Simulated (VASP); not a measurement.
# Ta3W (Pm-3m) in VASP: a series of runs

Runs on Ta3W. Level: r2SCAN. Tasks: single point.

All numbers are computed with VASP 6.6.1; they aren't measurements. Logs are shortened: lines on timing, memory, paths and dates and some standing lists are left out, and cuts for length are marked.

### Step 1. The cell of the first run

Symmetry: Pm-3m, No. 221, cubic system. The conventional cell has a = 4.102 Å, b = 4.102 Å, c = 4.102 Å, α = 90.00°, β = 90.00°, γ = 90.00°. Ta (site symmetry 4/mmm) has 8 Ta at 2.90 Å and 4 W at 2.90 Å within 3.8 Å. Within 3.8 Å of W (site symmetry m-3m) lie 12 Ta at 2.90 Å.

### Step 2. Single point, r2SCAN

The input, POSCAR:

```
Ta3W
1.0
    4.1020708328      0.0000000000      0.0000000000
    0.0000000000      4.1020708328      0.0000000000
    0.0000000000      0.0000000000      4.1020708328
Ta W
3 1
Direct
    0.0000000000      0.5000000000      0.5000000000
    0.5000000000      0.0000000000      0.5000000000
    0.5000000000      0.5000000000      0.0000000000
    0.0000000000      0.0000000000      0.0000000000
```

The input, INCAR.step1:

```
PREC = Accurate
ENCUT = 520
ISMEAR = 0
SIGMA = 0.1
LREAL = False
LASPH = True
NELM = 60
NBANDS = 32
GGA = PE
ALGO = Normal
EDIFF = 1E-4
LWAVE = True
LCHARG = False
```

The input, INCAR.step2:

```
PREC = Accurate
ENCUT = 520
EDIFF = 1E-7
ISMEAR = 0
SIGMA = 0.1
LREAL = False
LASPH = True
NELM = 60
ALGO = Normal
ISIF = 2
LWAVE = False
LCHARG = False
METAGGA = R2SCAN
LMIXTAU = True
NBANDS = 32
ISTART = 1
```

The input, KPOINTS:

```
Automatic mesh
0
Gamma
  4 4 4
```

Potentials or basis: VASP PAW PBE potentials, release 64 (Ta_pv, W_sv).

Started as:

```sh
cat potpaw_PBE.64/Ta_pv/POTCAR potpaw_PBE.64/W_sv/POTCAR > POTCAR
cp INCAR.step1 INCAR
mpirun -np 1 vasp_std > vasp.out
cp INCAR.step2 INCAR
mpirun -np 1 vasp_std > vasp.out
```

OUTCAR:

```text
PREC = Accurate
   ENCUT = 520
   EDIFF = 1E-7
   ISMEAR = 0
   LREAL = False
   LASPH = True
   NELM = 60
   ISIF = 2
   METAGGA = R2SCAN
   ISTART = 1

 ion  position               nearest neighbor table
   1  0.000  0.500  0.500-   2 2.90   3 2.90   4 2.90   3 2.90   4 2.90   2 2.90   4 2.90   4 2.90
                             2 2.90   3 2.90   3 2.90   2 2.90
   2  0.500  0.000  0.500-   1 2.90   3 2.90   4 2.90   3 2.90   4 2.90   1 2.90   3 2.90   3 2.90
                             1 2.90   4 2.90   4 2.90   1 2.90
   3  0.500  0.500  0.000-   1 2.90   2 2.90   4 2.90   1 2.90   2 2.90   2 2.90   4 2.90   2 2.90
                             1 2.90   4 2.90   1 2.90   4 2.90
   4  0.000  0.000  0.000-   1 2.90   2 2.90   3 2.90   1 2.90   2 2.90   1 2.90   3 2.90   1 2.90
                             2 2.90   3 2.90   2 2.90   3 2.90

  LATTYP: Found a simple cubic cell.
 ALAT       =     4.1020708328

  Lattice vectors:

 A1 = (   4.1020708328,   0.0000000000,   0.0000000000)
 A2 = (   0.0000000000,   4.1020708328,   0.0000000000)
 A3 = (   0.0000000000,   0.0000000000,   4.1020708328)

Analysis of symmetry for initial positions (statically):
=====================================================================
 Subroutine PRICEL returns:
 Original cell was already a primitive cell.

 Routine SETGRP: Setting up the symmetry group for a
 simple cubic supercell.

 Subroutine GETGRP returns: Found 48 space group operations
 (whereof 48 operations were pure point group operations)
 out of a pool of 48 trial point group operations.

The static configuration has the point symmetry O_h .

Analysis of symmetry for dynamics (positions and initial velocities):
=====================================================================
 Subroutine PRICEL returns:
 Original cell was already a primitive cell.

 Routine SETGRP: Setting up the symmetry group for a
 simple cubic supercell.

 Subroutine GETGRP returns: Found 48 space group operations
 (whereof 48 operations were pure point group operations)
 out of a pool of 48 trial point group operations.

The dynamic configuration has the point symmetry O_h .

 Subroutine INISYM returns: Found 48 space group operations
 (whereof 48 operations are pure point group operations),
 and found     1 'primitive' translations

----------------------------------------------------------------------------------------

                                     Primitive cell

  volume of cell :      69.0255

  direct lattice vectors                    reciprocal lattice vectors
     4.102070833  0.000000000  0.000000000     0.243779311  0.000000000  0.000000000
     0.000000000  4.102070833  0.000000000     0.000000000  0.243779311  0.000000000
     0.000000000  0.000000000  4.102070833     0.000000000  0.000000000  0.243779311

  length of vectors
     4.102070833  4.102070833  4.102070833     0.243779311  0.243779311  0.243779311

  position of ions in fractional coordinates (direct lattice)
     0.000000000  0.500000000  0.500000000
     0.500000000  0.000000000  0.500000000
     0.500000000  0.500000000  0.000000000
     0.000000000  0.000000000  0.000000000

  ion indices of the primitive-cell ions
   primitive index   ion index
                 1           1
                 2           2
                 3           3
                 4           4

----------------------------------------------------------------------------------------

 KPOINTS: Automatic mesh

Automatic generation of k-mesh.
 Grid dimensions read from file:
 generate k-points for:    4    4    4

 Generating k-lattice:

  Cartesian coordinates                     Fractional coordinates (reciprocal lattice)
     0.060944828  0.000000000  0.000000000     0.250000000  0.000000000  0.000000000
     0.000000000  0.060944828  0.000000000     0.000000000  0.250000000  0.000000000
     0.000000000  0.000000000  0.060944828     0.000000000  0.000000000  0.250000000

  Length of vectors
     0.060944828  0.060944828  0.060944828

  Shift w.r.t. Gamma in fractional coordinates (k-lattice)
     0.000000000  0.000000000  0.000000000

 Subroutine IBZKPT returns following result:
 ===========================================

 Found     10 irreducible k-points:

 Following reciprocal coordinates:
            Coordinates               Weight
  0.000000  0.000000  0.000000      1.000000
  0.250000  0.000000  0.000000      6.000000
  0.500000  0.000000  0.000000      3.000000
  0.250000  0.250000  0.000000     12.000000
  0.500000  0.250000  0.000000     12.000000
  0.500000  0.500000  0.000000      3.000000
  0.250000  0.250000  0.250000      8.000000
  0.500000  0.250000  0.250000     12.000000
  0.500000  0.500000  0.250000      6.000000
  0.500000  0.500000  0.500000      1.000000
   k-points           NKPTS =     10   k-points in BZ     NKDIM =     10   number of bands    NBANDS=     32
   number of dos      NEDOS =    301   number of ions     NIONS =      4
   total plane-waves  NPLWV =  32768
   dimension x,y,z NGX =    32 NGY =   32 NGZ =   32
   dimension x,y,z NGXF=    64 NGYF=   64 NGZF=   64
   ions per type =               3   1
   NGX,Y,Z   is equivalent  to a cutoff of  12.97, 12.97, 12.97 a.u.
   NGXF,Y,Z  is equivalent  to a cutoff of  25.94, 25.94, 25.94 a.u.
 SYSTEM =  unknown system
   PREC   = accura    normal or accurate (medium, high low for compatibility)
   ISTART =      1    job   : 0-new  1-cont  2-samecut
   ICHARG =      0    charge: 1-file 2-atom 10-const
   ISPIN  =      1    spin polarized calculation?
   LNONCOLLINEAR =      F non collinear calculations
   LSORBIT =      F    spin-orbit coupling
   LASPH  =      T    aspherical Exc in radial PAW
   ENCUT  =  520.0 eV  38.22 Ry    6.18 a.u.   7.63  7.63  7.63*2*pi/ulx,y,z
   NELM   =     60;   NELMIN=  2; NELMDL=  0     # of ELM steps
   EDIFF  = 0.1E-06   stopping-criterion for ELM
   LREAL  =      F    real-space projection
   EDIFFG = 0.1E-05   stopping-criterion for IOM
   NSW    =      0    number of steps for IOM
   IBRION =     -1    ionic relax: 0-MD 1-quasi-New 2-CG
   NFREE  =      0    steps in history (QN), initial steepest desc. (CG)
   ISIF   =      2    stress and relaxation
   ISYM   =      2    0-nonsym 1-usesym 2-fastsym
   POTIM  = 0.5000    time-step for ionic-motion
   TEBEG  =    0.0;   TEEND  =   0.0 temperature during run
   PSTRESS=    0.0 pullay stress
   NELECT =      47.0000    total number of electrons
   NUPDOWN=      -1.0000    fix difference up-down
   EMIN   =  10.00;   EMAX   =-10.00  energy-range for DOS
   EFERMI =   0.00;   METHOD = LEGACY
   ISMEAR =     0;   SIGMA  =   0.10  broadening in eV -4-tet -1-fermi 0-gaus
   EFERMI_NEDOS =   21; number of points for ismear=-14 and -15
   IALGO  =     38    algorithm
   IMIX   =      4    mixing-type and parameters
     AMIX     =   0.40;   BMIX     =  1.00
     AMIX_MAG =   1.60;   BMIX_MAG =  1.00
  volume/ion in A,a.u.               =      17.26       116.45
  Fermi-wavevector in a.u.,A,eV,Ry     =   1.440249  2.721676 28.222805  2.074318
  Thomas-Fermi vector in A             =   2.559014
   LORBIT       =      0    0 simple, 1 ext, 2 COOP (PROOUT), +10 PAW based schemes
   METAGGA = R2SCAN    functional components
   LHFCALC =     F    Hartree Fock is set to
   AEXX    =    0.0000 exact exchange contribution
   IVDW    =     0    specifies the selected vdW correction
   LEPSILON=     F    determine dielectric tensor
   LRPA    =     F    only Hartree local field effects (RPA)
 non-spin polarized calculation
 Gauss-broadening in eV      SIGMA  =   0.10
  energy-cutoff  :      520.00
  volume of cell :       69.03
 maximum number of plane-waves:      1877
 NGX is ok and might be reduce to    32
   NGX = 15   NGY = 15   NGZ = 15

 number of electron      47.0000010 magnetization

 Free energy of the ion-electron system (eV)
  ---------------------------------------------------
  ext. energy  EPLUGINS =         0.00000000
  ---------------------------------------------------
  free energy    TOTEN  =      -195.57090919 eV

  energy without entropy =     -195.53798396  energy(sigma->0) =     -195.55444657

 E-fermi :   6.8919     XC(G=0): -14.1152

 val. band max:        6.8640033451   @ k =   0.2500   0.2500   0.0000
 cond. band min:       6.9082233646   @ k =   0.5000   0.5000   0.2500
 fundamental gap:      0.0442200195
 Fermi energy:         6.8918976066

 k-point     1 :       0.0000    0.0000    0.0000
  band No.  band energies     occupation
      1     -68.3680      2.00000
      2     -31.9886      2.00000
      3     -31.9886      2.00000
      4     -31.9886      2.00000
      5     -28.6256      2.00000
      6     -28.6256      2.00000
[... 24 lines left out ...]
     31      13.5597      0.00000
     32      13.5785      0.00000

 k-point     2 :       0.2500    0.0000    0.0000
  band No.  band energies     occupation
      1     -68.3680      2.00000
      2     -31.9788      2.00000
      3     -31.9788      2.00000
      4     -31.9774      2.00000
      5     -28.5679      2.00000
      6     -28.5679      2.00000
[... 24 lines left out ...]
     31      11.9887      0.00000
     32      11.9887      0.00000

 k-point     3 :       0.5000    0.0000    0.0000
  band No.  band energies     occupation
      1     -68.3679      2.00000
      2     -31.9690      2.00000
      3     -31.9690      2.00000
      4     -31.9661      2.00000
      5     -28.4952      2.00000
      6     -28.4952      2.00000
[... 24 lines left out ...]
     31       9.7059      0.00000
     32      11.5095      0.00000

 k-point     4 :       0.2500    0.2500    0.0000
  band No.  band energies     occupation
      1     -68.3679      2.00000
      2     -31.9889      2.00000
      3     -31.9697      2.00000
      4     -31.9683      2.00000
      5     -28.6357      2.00000
      6     -28.4982      2.00000
[... 24 lines left out ...]
     31      11.3567      0.00000
     32      11.8620      0.00000

 k-point     5 :       0.5000    0.2500    0.0000
  band No.  band energies     occupation
      1     -68.3679      2.00000
      2     -31.9800      2.00000
      3     -31.9785      2.00000
      4     -31.9606      2.00000
      5     -28.5590      2.00000
      6     -28.4658      2.00000
[... 24 lines left out ...]
     31       9.8050      0.00000
     32      11.9494      0.00000

 k-point     6 :       0.5000    0.5000    0.0000
  band No.  band energies     occupation
      1     -68.3678      2.00000
      2     -31.9909      2.00000
      3     -31.9909      2.00000
      4     -31.9522      2.00000
      5     -28.6108      2.00000
      6     -28.5824      2.00000
[... 24 lines left out ...]
     31       9.9121      0.00000
     32      10.5269      0.00000

 k-point     7 :       0.2500    0.2500    0.2500
  band No.  band energies     occupation
      1     -68.3679      2.00000
      2     -31.9917      2.00000
      3     -31.9917      2.00000
      4     -31.9594      2.00000
      5     -28.7474      2.00000
      6     -28.3603      2.00000
[... 24 lines left out ...]
     31      10.7991      0.00000
     32      13.2385      0.00000

 k-point     8 :       0.5000    0.2500    0.2500
  band No.  band energies     occupation
      1     -68.3678      2.00000
      2     -31.9945      2.00000
      3     -31.9923      2.00000
      4     -31.9723      2.00000
      5     -28.7524      2.00000
      6     -28.4692      2.00000
[... 24 lines left out ...]
     31      11.5428      0.00000
     32      12.4808      0.00000

 k-point     9 :       0.5000    0.5000    0.2500
  band No.  band energies     occupation
      1     -68.3677      2.00000
      2     -32.0059      2.00000
      3     -32.0059      2.00000
      4     -31.9870      2.00000
      5     -28.8485      2.00000
      6     -28.5370      2.00000
[... 24 lines left out ...]
     31      11.8408      0.00000
     32      11.9186      0.00000

 k-point    10 :       0.5000    0.5000    0.5000
  band No.  band energies     occupation
      1     -68.3676      2.00000
      2     -32.0209      2.00000
      3     -32.0209      2.00000
      4     -32.0209      2.00000
      5     -28.9956      2.00000
      6     -28.4924      2.00000
[... 24 lines left out ...]
     31      12.9587      0.00000
     32      12.9687      0.00000

------------------------ aborting loop because EDIFF is reached ----------------------------------------

  FORCE on cell =-STRESS in cart. coord.  units (eV):
  Direction    XX          YY          ZZ          XY          YZ          ZX
  --------------------------------------------------------------------------------------
  -------------------------------------------------------------------------------------
  Total        4.8602314      4.8602314      4.8602314      0.0000000     -0.0000000      0.0000000
  in kB      112.8127185    112.8127185    112.8127185      0.0000000     -0.0000000      0.0000000
  external PRESSURE =     112.8127185 kB  Pullay stress =       0.0000000 kB

 VOLUME and BASIS-vectors are now :
 -----------------------------------------------------------------------------
  energy-cutoff  :      520.00
  volume of cell :       69.03
      direct lattice vectors                 reciprocal lattice vectors
     4.102070833  0.000000000  0.000000000     0.243779311  0.000000000  0.000000000
     0.000000000  4.102070833  0.000000000     0.000000000  0.243779311  0.000000000
     0.000000000  0.000000000  4.102070833     0.000000000  0.000000000  0.243779311

 POSITION                                       TOTAL-FORCE (eV/Angst)
 -----------------------------------------------------------------------------------
      0.00000      2.05104      2.05104         0.000000      0.000000      0.000000
      2.05104      0.00000      2.05104         0.000000      0.000000      0.000000
      2.05104      2.05104      0.00000         0.000000      0.000000      0.000000
      0.00000      0.00000      0.00000         0.000000      0.000000      0.000000
 -----------------------------------------------------------------------------------
    total drift:                                0.000000     -0.000000     -0.000000

  FREE ENERGIE OF THE ION-ELECTRON SYSTEM (eV)
  ---------------------------------------------------
  free  energy   TOTEN  =      -195.5709091887 eV

  energy  without entropy=     -195.5379839609  energy(sigma->0) =     -195.55444657
```

It took 88 s on 1 thread of Intel Xeon 6975P-C, shared host; peak memory 0.19 GiB.

What came out:

* Free energy: -195.5709 eV
* Pressure: 11.3 GPa

Caveat: the k points lie up to 0.38 Å⁻¹ apart; the PAW data sets were made with another functional, which shifts forces and pressure a little; spin-orbit coupling is left out, which moves the levels of the heavy elements.

### Step 3. Single point, r2SCAN

This run uses another cell than the first one, of 18.04 Å³/atom, 1.046 times its volume.

The input, POSCAR:

```
Ta3W
1.0
    4.1633960777      0.0000000000      0.0000000000
    0.0000000000      4.1633960777      0.0000000000
    0.0000000000      0.0000000000      4.1633960777
Ta W
3 1
Direct
    0.0000000000      0.5000000000      0.5000000000
    0.5000000000      0.0000000000      0.5000000000
    0.5000000000      0.5000000000      0.0000000000
    0.0000000000      0.0000000000      0.0000000000
```

The input, INCAR.step1:

```
SYSTEM = Ta3W
PREC = Accurate
ENCUT = 520
ISMEAR = 0
SIGMA = 0.1
LREAL = .FALSE.
LASPH = .TRUE.
NELM = 60
NBANDS = 32
GGA = PE
ALGO = Normal
EDIFF = 1E-4
LWAVE = .TRUE.
LCHARG = .FALSE.
```

The input, INCAR.step2:

```
SYSTEM = Ta3W
PREC = Accurate
ENCUT = 520
EDIFF = 1E-6
ISMEAR = 0
SIGMA = 0.1
LREAL = .FALSE.
LASPH = .TRUE.
NELM = 60
ALGO = Normal
ISIF = 2
LWAVE = .FALSE.
LCHARG = .TRUE.
METAGGA = R2SCAN
LMIXTAU = .TRUE.
LELF = .TRUE.
LVHAR = .TRUE.
NBANDS = 32
ISTART = 1
```

The input, KPOINTS:

```
regular mesh
0
G
  4 4 4
  0 0 0
```

Potentials or basis: VASP PAW PBE potentials, release 64 (Ta_pv, W_sv).

Started as:

```sh
cat potpaw_PBE.64/Ta_pv/POTCAR potpaw_PBE.64/W_sv/POTCAR > POTCAR
cp INCAR.step1 INCAR
mpirun -np 1 vasp_std > vasp.out
cp INCAR.step2 INCAR
mpirun -np 1 vasp_std > vasp.out
```

It used 70 s of CPU time on 1 thread of Intel Xeon 6975P-C (shared host).

The run converged. Its results:

```yaml
Free_energy: -195.6850 eV
Pressure: 0.6 GPa
```

Levels at points of the mesh, in eV from the Fermi level:
| k point | band 19 | band 20 | band 21 | band 22 | band 23 | band 24 | band 25 | band 26 | band 27 | band 28 |
| --- | --- | --- | --- | --- | --- | --- | --- | --- | --- | --- |
| (0.00, 0.00, 0.00) | -3.76 | -3.76 | 0.33 | 0.33 | 0.33 | 3.04 | 3.04 | 3.04 | 3.56 | 3.56 |
| (0.50, 0.00, 0.00) | -1.92 | -1.52 | -1.52 | -1.30 | -1.30 | 0.38 | 0.98 | 1.99 | 2.21 | 2.21 |
| (0.50, 0.50, 0.00) | -1.56 | -1.39 | -1.38 | -1.23 | -1.13 | -0.90 | -0.90 | 1.07 | 2.10 | 2.10 |
| (0.50, 0.50, 0.50) | -0.20 | 0.11 | 0.11 | 0.11 | 0.45 | 0.45 | 0.45 | 0.59 | 0.59 | 0.59 |

Caveat: the k points lie up to 0.38 Å⁻¹ apart; the PAW data sets were made with another functional, which shifts forces and pressure a little; spin-orbit coupling is left out, which moves the levels of the heavy elements.
